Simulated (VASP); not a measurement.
Output of a VASP run:

File OSZICAR:
```
       N       E                     dE             d eps       ncg     rms          rms(c)
DAV:   1     0.211882512901E+03    0.21188E+03   -0.14973E+04  1260   0.219E+03
DAV:   2     0.179413310718E+02   -0.19394E+03   -0.19202E+03  1262   0.441E+02
DAV:   3    -0.918463833458E+00   -0.18860E+02   -0.18759E+02  1444   0.146E+02
DAV:   4    -0.152010413733E+01   -0.60164E+00   -0.59998E+00  1402   0.284E+01
DAV:   5    -0.154529853066E+01   -0.25194E-01   -0.25194E-01  1734   0.537E+00    0.302E+00
DAV:   6    -0.149579584153E+01    0.49503E-01   -0.36075E-02  1548   0.272E+00    0.174E+00
DAV:   7    -0.147139894158E+01    0.24397E-01   -0.53968E-02  1356   0.268E+00    0.170E-01
DAV:   8    -0.147284101721E+01   -0.14421E-02   -0.57919E-03  1338   0.998E-01    0.617E-02
DAV:   9    -0.147325997507E+01   -0.41896E-03   -0.57740E-04  1576   0.155E-01    0.173E-02
DAV:  10    -0.147327416999E+01   -0.14195E-04   -0.35052E-05  1456   0.608E-02    0.575E-03
DAV:  11    -0.147327925227E+01   -0.50823E-05   -0.96405E-06  1014   0.177E-02    0.176E-03
DAV:  12    -0.147327940657E+01   -0.15430E-06   -0.21797E-07   848   0.622E-03
   1 F= -.14732794E+01 E0= -.14731630E+01  d E =-.147328E+01
       N       E                     dE             d eps       ncg     rms          rms(c)
DAV:   1    -0.147408069977E+01   -0.80145E-03   -0.17373E-02  1394   0.229E+00    0.149E-01
DAV:   2    -0.147344236471E+01    0.63834E-03   -0.11427E-03  1590   0.591E-01    0.666E-02
DAV:   3    -0.147329874198E+01    0.14362E-03   -0.45185E-04  1632   0.354E-01    0.958E-03
DAV:   4    -0.147329427976E+01    0.44622E-05   -0.18813E-05  1400   0.572E-02    0.255E-03
DAV:   5    -0.147329426845E+01    0.11305E-07   -0.63835E-07   638   0.114E-02
   2 F= -.14732943E+01 E0= -.14731831E+01  d E =-.148619E-04
```

### OUTCAR
```
------------------------ aborting loop because EDIFF is reached ----------------------------------------
  FORCE on cell =-STRESS in cart. coord.  units (eV):
  Direction    XX          YY          ZZ          XY          YZ          ZX
  --------------------------------------------------------------------------------------
  Total        0.0167860      0.0167860      0.0167860      0.0000000      0.0000000     -0.0000000
  in kB        0.3827503      0.3827503      0.3827503      0.0000000      0.0000000     -0.0000000
  external PRESSURE =       0.3827503 kB  Pullay stress =       0.0000000 kB
  volume of cell :       70.27
      direct lattice vectors                 reciprocal lattice vectors
     0.000000000  3.275198922  3.275198922    -0.152662483  0.152662483  0.152662483
     3.275198922  0.000000000  3.275198922     0.152662483 -0.152662483  0.152662483
     3.275198922  3.275198922  0.000000000     0.152662483  0.152662483 -0.152662483
 POSITION                                       TOTAL-FORCE (eV/Angst)
 -----------------------------------------------------------------------------------
      0.00000      0.00000      0.00000        -0.000000     -0.000000      0.000000
      1.63760      1.63760      1.63760         0.000000      0.000000     -0.000000
 -----------------------------------------------------------------------------------
    total drift:                                0.000000      0.000000      0.000000
  FREE ENERGIE OF THE ION-ELECTRON SYSTEM (eV)
  ---------------------------------------------------
  free  energy   TOTEN  =        -1.4732942685 eV

  energy  without entropy=       -1.4729607476  energy(sigma->0) =       -1.47318309

 reached required accuracy - stopping structural energy minimisation
```
(Selected blocks of OUTCAR.)

POSCAR:
```
Sn
1
   -0.0000000000     3.2769405931     3.2769405931
    3.2769405931    -0.0000000000     3.2769405931
    3.2769405931     3.2769405931     0.0000000000
Sn
2
Direct
  0.0000000000   0.0000000000   0.0000000000
  0.2500000000   0.2500000000   0.2500000000
```

Question: Reconstruct the remaining input files.

Answer: One answer among several that fit: the input of the run itself, vdW-DF-cx, plane waves, VASP's PBE PAW potentials (set 64).

### KPOINTS
```
Automatic mesh
0
Gamma
9 9 9
0 0 0
```

INCAR:
```
! general
SYSTEM  =Sn
PREC    =Accurate
ENCUT   =520   ! plane-wave cut-off (eV)
LREAL   =.FALSE.   ! projection in real space or not
LASPH   =.TRUE.

! electronic loop
EDIFF   =1E-6   ! SCF stop (eV)
NELM    =100
ALGO    =Normal   ! blocked Davidson
LMAXMIX =4   ! l cut-off of mixed one-centre charges

! smearing
ISMEAR  =1
SIGMA   =0.1   ! width (eV)

! functional
GGA     =CX
LUSE_VDW=.TRUE.
AGGAC   =0.0

! ions
IBRION  =2   ! conjugate gradients
NSW     =60   ! most ionic steps
ISIF    =3   ! ions, shape and volume
EDIFFG  =-0.01   ! ionic stop

! output
LWAVE   =.FALSE.
LCHARG  =.FALSE.
```

POTCAR, in this order: Sn_d (PBE.64 set). Program: vasp_std.

The compound is Sn in the diamond structure, grey tin, stable below 13 °C. This run relaxes it. Symmetry was kept, so distortions that lower it aren't found. The start is the result of an earlier pass.
